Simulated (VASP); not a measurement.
Crystal: SnBi3O3.

```
Sn Bi O
1.0
     5.35033    0.00000    0.00000
     0.00000    5.35033    0.00000
     0.00000    0.00000    5.35033
Sn Bi O
1 3 3
Direct
  0.00000 0.00000 0.00000
  0.00000 0.50000 0.00000
  0.00000 0.00000 0.50000
  0.50000 0.00000 0.00000
  0.50000 0.50000 0.00000
  0.00000 0.50000 0.50000
  0.50000 0.00000 0.50000
```

The cell was built by a generator and needn't be a form met in nature.

The cell isn't the ideal one: species swapped into the Ca3PCl3 type (Pm-3m, No. 221).

```yaml
Program: VASP 6.6.1
Task: relaxation of cell and atoms
Functional: PBE
Potentials_or_basis: VASP PAW PBE potentials, release 64 (Sn_d, Bi_d, O)
Cutoff: 600 eV
k_mesh: 4 × 4 × 4
Occupations: gaussian, width 0.1 eV
Spin: no spin polarisation
```

At the start: pressure 6.0 GPa; volume 21.88 Å³/atom.

Question: Where does the relaxation end?

Answer: Over 3 steps the energy falls by 33.4 meV/atom and the volume is 23.78 Å³/atom (+8.7 %); space group Pm-3m (No. 221, to 0.05 Å).

The path:
| step | energy change (eV) | largest force (eV/Å) | pressure (GPa) | volume (Å³) |
| --- | --- | --- | --- | --- |
| 1 | 0.0000 | 0.0000 | 6.01 | 153.16 |
| 2 | -0.1992 | 0.0000 | -1.88 | 172.09 |
| 3 | -0.2335 | 0.0000 | -0.01 | 166.45 |

Final structure:
```xyz
7
Lattice="5.5009 0.0000 0.0000 0.0000 5.5009 0.0000 0.0000 0.0000 5.5009" Properties=species:S:1:pos:R:3 pbc="T T T"
Sn    0.0000    0.0000    0.0000
Bi    0.0000    2.7504    0.0000
Bi    0.0000    0.0000    2.7504
Bi    2.7504    0.0000    0.0000
O     2.7504    2.7504    0.0000
O     0.0000    2.7504    2.7504
O     2.7504    0.0000    2.7504
```

Caveat: an odd number of electrons without spin polarisation forces a metal; a magnetic or distorted state may lie lower.

Timing: the PBE cell relaxation behind this (7 atoms in its input) took 8.7 min on one MPI rank of Intel Xeon Platinum 8488C (Sapphire Rapids). The command was `mpirun -np 1 vasp_std > vasp.out`. The host was shared, so the time is rough.
